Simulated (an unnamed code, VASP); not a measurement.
# PtSe2: VASP beside the unnamed code, part 2 of 2

Wanted: the spread between two codes on one cell, functional and k mesh. The cell is taken from a series of runs on this material, whose earlier steps may have relaxed, scaled, displaced or heated it; both programs get it as it stands.

VASP 6.6.1 and the unnamed code.

So far: The starting structure; VASP: zone-centre phonons, PBE, pair 1.

**3. The unnamed code: zone-centre phonons, PBE, pair 1**

Level of this step: the unnamed code beside VASP: Kohn-Sham DFT, plane waves, PBE (unnamed code).

The unnamed code runs on its PAW soft_1 files.

The same cell, functional and mesh now go to the unnamed code, which takes its cutoff from its data sets.

input.yaml

```yaml
crystal:
  lattice:
    - [3.7481554773, 0.0, 0.0]
    - [-1.8740777386, 3.213537882, 0.0]
    - [0.0, 0.0, 29.9272]
  atoms:
    - { symbol: Pt, position: [0.0, 0.0, 0.3341441899] }
    - { symbol: Se, position: [0.3344117915, 0.668823583, 0.3781995249] }
    - { symbol: Se, position: [0.6655882085, 0.331176417, 0.2900888549] }
  periodic: [true, true, false]
kpoints:
  mp_grid: { grid: [9, 9, 1] }
hamiltonian:
  xc: pbe
  pseudopotentials: { kind: paw, paw: { folder: soft_1 } }
scf:
  occupations: { method: fixed }
output:
  eigenvalues: true
phonons:
  method: dfpt
```

Started as:

```bash
$ dft run input.yaml --threads 4 --pin off --max-ram 16384MiB --backend cpu --events-out ev --progress --plain --runs-dir out
```

Numbers of over 12 decimals in the logs are rounded to 6 here.

What it wrote:

```text
Warning: crystal.symmetry: narrowed to the stabiliser of the run's FFT grids — unitary ops 4 → 2. A phonons.method: dfpt run fills in the rows of the dynamical matrix that it does not solve by its symmetry operations, which is exact only for operations that map its FFT grids onto themselves: filled in by any other, the frequencies could depend on the order in which like atoms are typed, or, by more than the grids' own error, on where the crystal sits among the grids' points. Excluded: 2 operations. The run can therefore solve more perturbations, solve them on more k-points, or both, and cost more. [rest of the remark cut]
Engine: dft, aarch64-unknown-linux-gnu
Pseudopotentials: kind: paw
Pseudopotential: Pt, paw, valence charge 18, recommended cutoff 420 eV (normal), soft_1/Pt.paw
Pseudopotential: Se, paw, valence charge 16, recommended cutoff 420 eV (normal), soft_1/Se.paw
Functional definition: PBE
  parameter kappa = 0.804
  parameter beta = 0.066725
  exchange = pbe_x(kappa = kappa, mu = beta*pi^2/3)
  correlation = pbe_c(beta = beta)
Crystal: 3 atoms, lattice volume = 360.468 Å³
Basis set: ecut = 420 eV, 7097 PW (Γ), exchange–correlation on 54×54×432 points (8 copies of the dense FFT grid, shifted against one another)
Bands: 30, of which v1, the nominal top of the filled ones, is band 25 counted from 1 (24 counted from 0)
Symmetry: 4 space group operations
k-points: 25 of 81 (irreducible under 2 space group operations, time reversal used)
Non-local potential: Pt, projectors of the file, l = 0: 3, l = 1: 2, l = 2: 2, l = 3: 1
Non-local potential: Se, projectors of the file, l = 0: 2, l = 1: 2, l = 2: 3, l = 3: 1
PAW form: soft (Blöchl's): semilocal exchange-correlation on the pseudo side does not see the compensation charge
PAW one-centre angular grid: Pt, 590 points (default); XC on 64 Gauss nodes
PAW one-centre angular grid: Se, 590 points (default); XC on 64 Gauss nodes
Initial density: superposition of atomic densities (neutral atoms: chi_scale 0, normalization atom)
Initial wavefunctions: pseudopotential atomic-orbital guess
Functional: x = pbe(κ = 0.804, μ = 0.219515), c = pbe(β = 0.066725)
SCF iter   1: F=—  HF=-23464.882404 eV  |F-HF|=—  |Δ(HF+E_count)|=         —  Δρ=3.37e-2  dr2=4.51e0  ethr=3.10e-3  ⟨swp⟩=6.2  Hψ=3132  notcnv=0  defer=74
preconditioner: auto → Resta (q_TF=auto, 1.963 Å⁻¹)  ε∞=2.0  [insulator: Δε(μ)=1.592 eV  Ē_g=9.276 eV  n_scr=32 (ndim 8)  ℏωp=9.2 eV  f_vac=0.787  ε∞_Penn≈2.0  vacuum switching on, ρ_ref=6.2e-3 e/Å³]
SCF iter   2: F=—  HF=-23464.719038 eV  |F-HF|=—  |Δ(HF+E_count)|=   1.63e-1  Δρ=2.14e-2  dr2=3.39e0  ethr=3.10e-3  ⟨swp⟩=4.1  Hψ=2011  notcnv=0  defer=75
SCF iter   3: F=—  HF=-23464.084280 eV  |F-HF|=—  |Δ(HF+E_count)|=   6.35e-1  Δρ=8.11e-3  dr2=9.44e-2  ethr=3.10e-3  ⟨swp⟩=3.0  Hψ=1505  notcnv=0  defer=75
SCF iter   4: F=—  HF=-23464.068394 eV  |F-HF|=—  |Δ(HF+E_count)|=   1.59e-2  Δρ=7.35e-4  dr2=1.15e-3  ethr=1.89e-4  ⟨swp⟩=3.2  Hψ=1452  notcnv=0  defer=75
SCF iter   5: F=—  HF=-23464.068199 eV  |F-HF|=—  |Δ(HF+E_count)|=   1.95e-4  Δρ=2.29e-4  dr2=1.41e-4  ethr=2.29e-6  ⟨swp⟩=3.9  Hψ=1853  notcnv=0  defer=75
SCF iter   6: F=—  HF=-23464.068267 eV  |F-HF|=—  |Δ(HF+E_count)|=   6.81e-5  Δρ=6.30e-5  dr2=1.80e-5  ethr=2.82e-7  ⟨swp⟩=4.0  Hψ=1648  notcnv=0  defer=75
SCF iter   7: F=—  HF=-23464.068270 eV  |F-HF|=—  |Δ(HF+E_count)|=   2.46e-6  Δρ=1.79e-5  dr2=1.40e-6  ethr=3.59e-8  ⟨swp⟩=2.5  Hψ=1325  notcnv=0  defer=74
SCF iter   8: F=—  HF=-23464.068372 eV  |F-HF|=—  |Δ(HF+E_count)|=   1.02e-4  Δρ=5.96e-6  dr2=9.15e-8  ethr=2.79e-9  ⟨swp⟩=3.9  Hψ=1853  notcnv=0  defer=74
SCF iter   9: F=—  HF=-23464.068372 eV  |F-HF|=—  |Δ(HF+E_count)|=   8.91e-8  Δρ=1.95e-6  dr2=1.79e-8  ethr=1.83e-10  ⟨swp⟩=3.8  Hψ=1734  notcnv=0  defer=74
SCF iter  10: F=—  HF=-23464.068372 eV  |F-HF|=—  |Δ(HF+E_count)|=   3.50e-9  Δρ=1.92e-7  dr2=2.24e-10  ethr=3.58e-11  ⟨swp⟩=2.9  Hψ=1245  notcnv=0  defer=74
SCF iter  11: F=-23464.068372 eV  HF=-23464.068372 eV  |F-HF|=5.82e-11  |Δ(HF+E_count)|=  5.02e-10  Δρ=7.15e-8  dr2=2.71e-11  ethr=1.00e-12  ⟨swp⟩=27.0  Hψ=7455  notcnv=0
SCF 1 converged in 11 iterations: F = -23464.068372 eV  dr2 = 2.71e-11
  greatest PAW one-centre occupation: 1.000 electrons in one spin orbital (limit 2), on the Pt atom at site 0 (counted from 0), in its partial waves of l = 0
DFPT response loops at Γ: preconditioner auto → none (the input reference at scf.mixing.eps_inf says where Resta's filter doesn't serve); β = 0.50; Broyden in place of MSR1
SCF converged after 11 iterations
Free energy (F): -23464.068372 eV
Harris-Foulkes:  -23464.068372 eV  (|F-HF|=5.82e-11)
Internal energy: -23464.068372 eV  (E = F + TS)
E sigma→0 (E₀):  -23464.068372 eV
Fermi energy:    -5.654977 eV
--- Per-component energies (eV) ---
  E_band       = -1846.643376
  E_kinetic    = 815.804965
  E_local      = -122669.557226  (includes V_loc(G=0)·N_el)
  E_nonlocal   = -504.466152
  E_hartree    = 60828.919428
  E_xc         = -401.844859
  E_vxc        = -451.192486  (∫ρ·V_xc dr)
  E_paw        = -13744.481268  (= ΣΔE_a)
  E_vpaw       = -695.071878  (= ΣTr[D̂ρ^β])
  E_aug_tail   = 0.000373  (compensation charges beyond the density's cutoff)
  E_ewald      = 52211.556366
  E_smearing   = -0.000000  (= −TS)
  E_closure    = 0.000000  (closes the sum)
  Σ components = -23464.068372   (vs F -23464.068372, Δ=0.00e0)
--- Band table (eV; the first three rows and the last of 25) ---
  k-point 0: bands = [... 21 lower, -6.9363, -6.3006, -5.7255, -5.6550, -2.7452, -2.7429, -1.1832 (-1.1833°), -0.4461, ... 1 higher]
  k-point 1: bands = [... 21 lower, -7.3266, -6.0774, -5.7553, -5.7289, -3.5083, -2.9282, -0.7474 (-0.7476°), -0.2419, ... 1 higher]
  k-point 2: bands = [... 21 lower, -7.8118, -6.0919, -5.9505, -5.8548, -4.3137, -3.1422, -0.0361 (-0.0365°), 0.1082, ... 1 higher]
  k-point 24: bands = [... 21 lower, -7.8798, -7.2718, -6.9684, -5.9577, -4.1479, -3.5384, 0.4223 (0.4224°), 0.9505, ... 1 higher]
  ° read free of the cell's end (the report's vacuum.weakly_bound_levels)
--- Phonons (Γ-DFPT): 9 representative perturbations + reference, on 25 of 81 k-points (Σ response iterations 40) ---
  ASR residual: 2.733e-4 → 0.000e0 eV/Å²; symmetrization residual: 1.348e-5 eV/Å²
  The last average, over the group as it would stand without the narrowing to the FFT grids, took up to 4.982e-6 eV/Å² of the zone centre's force constants
  ASR residual per site (eV/Å²): 2.73e-4 9.15e-5 9.39e-5
  Γ frequencies (cm⁻¹): 0.00 0.00 0.00 170.15 171.36 197.90 215.53 217.42 223.00
  non-analytic LO–TO correction: not included (Born effective charges unavailable; polar crystals: no LO–TO splitting at Γ)
```

Run time: 74 s. Hardware: 4 threads of Arm Neoverse V2, shared host; peak memory 1.4 GiB.

**4. Side by side**

Known differences besides the potentials themselves: fixed occupations in the unnamed code, narrow Gaussian smearing in VASP; the unnamed code cuts the interaction across the vacuum, VASP repeats the sheet without a dipole correction; the data sets hold 50 valence electrons in the unnamed code (on its PAW soft_1 files) and 22 in VASP; the cutoff is 420 eV in the unnamed code and 500 eV in VASP. Total energies have different zeros and are not compared.

Both answers:

| quantity | unnamed code | VASP | difference |
| --- | --- | --- | --- |
| optical mode 1 (cm⁻¹) | 170.2 | 170.2 | -0.04 % |
| optical mode 2 (cm⁻¹) | 171.4 | 171.4 | -0.02 % |
| optical mode 3 (cm⁻¹) | 197.9 | 198.4 | -0.23 % |
| optical mode 4 (cm⁻¹) | 215.5 | 215.9 | -0.19 % |
| optical mode 5 (cm⁻¹) | 217.4 | 217.9 | -0.21 % |
| optical mode 6 (cm⁻¹) | 223.0 | 223.6 | -0.26 % |

Modes are paired by rising frequency, not by their patterns, so a pair may set unlike modes beside each other; they are those without the splitting of longitudinal modes. Where the cell holds vacuum, a pressure given here is an average over it and none of the material.

**5. VASP: zone-centre phonons, PBE, pair 2**

Second derivatives magnify differences that forces hide, and they need a tight electronic threshold.

INCAR

```
SYSTEM = PtSe2
PREC = Accurate
ENCUT = 500
EDIFF = 1E-08
NELM = 120
ISMEAR = 0
SIGMA = 0.01
LREAL = .FALSE.
ALGO = Normal
GGA = PE
NBANDS = 17
LASPH = .TRUE.
LORBIT = 11
LWAVE = .FALSE.
LCHARG = .FALSE.
ISIF = 2
IBRION = 8
GGA_COMPAT = .FALSE.
EFERMI = MIDGAP
NELMDL = -8
KPAR = 2
```

POSCAR

```
PtSe2
1.0
    3.7481554773      0.0000000000      0.0000000000
   -1.8740777386      3.2459978606      0.0000000000
    0.0000000000      0.0000000000     29.9272000000
Pt Se
1 2
Direct
    0.0000000000      0.0000000000      0.3341441899
    0.3333333333      0.6666666667      0.3778510869
    0.6666666667      0.3333333333      0.2904372929
```

KPOINTS

```
Automatic mesh
0
Gamma
9 9 1
0 0 0
```

Potentials, in the order of the species: Pt and Se (PBE family, release 64).

Started as:

```bash
$ mpirun -np 2 vasp_std
```

What it wrote:

```text
[... set-up lines as in an earlier step ...]
 entering main loop
       N       E                     dE             d eps       ncg     rms          rms(c)
DAV:   1     0.172911105680E+03    0.17291E+03   -0.66633E+03   408   0.874E+02
DAV:   2     0.526636920165E+01   -0.16764E+03   -0.16009E+03   680   0.157E+02
DAV:   3    -0.148184958206E+02   -0.20085E+02   -0.19690E+02   503   0.686E+01
DAV:   4    -0.151438471038E+02   -0.32535E+00   -0.32462E+00   547   0.105E+01
[...]
DAV:  30    -0.142961830372E+02   -0.10800E-06   -0.12305E-09   395   0.156E-04    0.123E-04
DAV:  31    -0.142961830600E+02   -0.22848E-07    0.44020E-10   432   0.952E-05    0.208E-05
DAV:  32    -0.142961830635E+02   -0.35034E-08    0.82211E-10   416   0.301E-05
   1 F= -.14296183E+02 E0= -.14296183E+02  d E =0.000000E+00
 Linear response reoptimize wavefunctions to high precision
DAV:   1    -0.142961830688E+02   -0.53126E-08    0.82454E-10   355   0.218E-05
DAV:   2    -0.142961830688E+02    0.59117E-10    0.84664E-10   446   0.524E-06
 Linear response DOF=           4
 Linear response progress:
[...]
RMM:  11    -0.753432789442E-01   -0.16066E-07   -0.71884E-08  2665   0.259E-05    0.406E-06
RMM:  12    -0.753432930760E-01   -0.14132E-07   -0.13182E-08  2517   0.197E-05    0.193E-06
RMM:  13    -0.753433015053E-01   -0.84293E-08   -0.16861E-08  2501   0.185E-05    0.465E-07
 first order change of Fermi-energy   0.33219E+00
 force on displaced ion       2 direction 1 :  -7.893  -0.001  -0.000
 Linear response progress:
  Degree of freedom:   4/  4
       N       E                     dE             d eps       ncg     rms          rms(c)
RMM:   1    -0.114849409571E+00   -0.11485E+00    0.54716E-02   920   0.145E+00
RMM:   2    -0.113763862333E+00    0.10855E-02   -0.21113E-03   661   0.247E-01    0.157E-01
RMM:   3    -0.113575381399E+00    0.18848E-03   -0.16905E-04   732   0.605E-02    0.970E-02
RMM:   4    -0.113495408789E+00    0.79973E-04   -0.14272E-04   737   0.608E-02    0.279E-02
[...]
RMM:  16    -0.113532499667E+00   -0.19712E-07   -0.52199E-08   794   0.580E-05    0.356E-06
RMM:  17    -0.113532514548E+00   -0.14881E-07    0.85318E-09   765   0.319E-05    0.264E-06
RMM:  18    -0.113532521221E+00   -0.66732E-08   -0.17763E-08   746   0.233E-05    0.127E-06
 first order change of Fermi-energy   0.20478E+00
 force on displaced ion       2 direction 3 :  -0.000  -0.000  -9.620
 Linear response finished
```

From OUTCAR (step 5):

```text
  Total       -0.0227970     -0.0227970     -0.0174412     -0.0000000     -0.0000000     -0.0000000
  in kB       -0.1003129     -0.1003129     -0.0767457     -0.0000000     -0.0000000     -0.0000000
  external PRESSURE =      -0.0924572 kB  Pullay stress =       0.0000000 kB

 POSITION                                       TOTAL-FORCE (eV/Angst)
 -----------------------------------------------------------------------------------
      0.00000      0.00000     10.00000         0.000000      0.000000      0.000000
     -0.00000      2.16400     11.30803         0.000000     -0.000000     -0.001308
      1.87408      1.08200      8.69197        -0.000000      0.000000      0.001308
 -----------------------------------------------------------------------------------
    total drift:                               -0.000000     -0.000000     -0.000016

[... 2 further parts left out ...]
```

**6. The unnamed code: zone-centre phonons, PBE, pair 2**

The same cell, functional and mesh now go to the unnamed code, which takes its cutoff from its data sets.

The cell is taken from a series of runs on this material, whose earlier steps may have relaxed, scaled, displaced or heated it; both programs get it as it stands.

input.yaml, the sections that differ from step 3:

```yaml
crystal:
  lattice:
    - [3.7481554773, 0.0, 0.0]
    - [-1.8740777386, 3.2459978606, 0.0]
    - [0.0, 0.0, 29.9272]
  atoms:
    - { symbol: Pt, position: [0.0, 0.0, 0.3341441899] }
    - { symbol: Se, position: [0.3333333333, 0.6666666667, 0.3778510869] }
    - { symbol: Se, position: [0.6666666667, 0.3333333333, 0.2904372929] }
  periodic: [true, true, false]
# kpoints, hamiltonian, scf, output, phonons: as in step 3
```

Started as:

```bash
$ dft run input.yaml --threads 4 --pin off --max-ram 16384MiB --backend cpu --events-out ev --progress --plain --runs-dir out
```

What it wrote:

```text
[...]
Crystal: 3 atoms, lattice volume = 364.109 Å³
Basis set: ecut = 420 eV, 7133 PW (Γ), exchange–correlation on 54×54×432 points (8 copies of the dense FFT grid, shifted against one another)
Bands: 30, of which v1, the nominal top of the filled ones, is band 25 counted from 1 (24 counted from 0)
Symmetry: 12 space group operations
[...]
k-point 24: bands = [... 21 lower, -7.8710, -7.2803, -6.9776, -5.9585, -4.1527, -3.5506, 0.3507 (0.3507°), 0.9386, ... 1 higher]
  ° read free of the cell's end (the report's vacuum.weakly_bound_levels)
[...]
ASR residual: 2.032e-4 → 0.000e0 eV/Å²; symmetrization residual: 5.675e-5 eV/Å²
[...]
ASR residual per site (eV/Å²): 2.03e-4 5.77e-5 5.96e-5
  Γ frequencies (cm⁻¹): 0.00 0.00 0.00 170.20 170.20 196.77 214.00 214.00 222.40
[...]
[key lines of the parts left out:]
SCF converged after 11 iterations
Free energy (F): -23464.071143 eV
Fermi energy:    -5.730685 eV
```

It took 53 s on 4 threads of Arm Neoverse V2, shared host; peak memory 1.4 GiB.

**7. Differences**

What differs besides the data sets and the points named for the pairs above, as far as they apply: the data sets hold 50 valence electrons in the unnamed code (on its PAW soft_1 files) and 22 in VASP. Total energies have different zeros and are not compared.

The two programs side by side:

| quantity | unnamed code | VASP | difference |
| --- | --- | --- | --- |
| optical mode 1 to 2 (cm⁻¹) | 170.2 | 170.2 | +0.00 % |
| optical mode 3 (cm⁻¹) | 196.8 | 197.0 | -0.14 % |
| optical mode 4 to 5 (cm⁻¹) | 214.0 | 214.4 | -0.17 % |
| optical mode 6 (cm⁻¹) | 222.4 | 222.8 | -0.20 % |

Modes are paired by rising frequency, not by their patterns, so a pair may set unlike modes beside each other; they are those without the splitting of longitudinal modes. Where the cell holds vacuum, a pressure given here is an average over it and none of the material.

**8. Outcome**

- r.m.s. difference of the optical zone-centre modes, each program's sorted by frequency (zone-centre phonons, PBE, pair 1): 0.39 cm⁻¹
- r.m.s. difference of the optical zone-centre modes, each program's sorted by frequency (zone-centre phonons, PBE, pair 2): 0.30 cm⁻¹

What this shows: The r.m.s. difference of the optical zone-centre modes, each program's sorted by frequency is 0.39 cm⁻¹ (zone-centre phonons, PBE, pair 1). The data sets hold unlike numbers of valence electrons (50 in the unnamed code and 22 in VASP), so part of the differences may come from the potentials. Such differences can come from data sets, numerical settings and the points named under the comparisons, not from the functional's error against experiment.

[Lines on the potential files, build, host, timing and source positions are cut from VASP's logs without a mark.]

[Logs are printed without paths, hosts, clocks, repeated set-up lines and the standing remarks that a program may print on its own settings, such as how far it seeks lower states.]

[Hosts, paths, dates, database ids (printed as entryN), source tags and the programs' standing remarks are cut or masked in the printed files.]

[VASP runs that did not converge can be left out without a line of their own.]
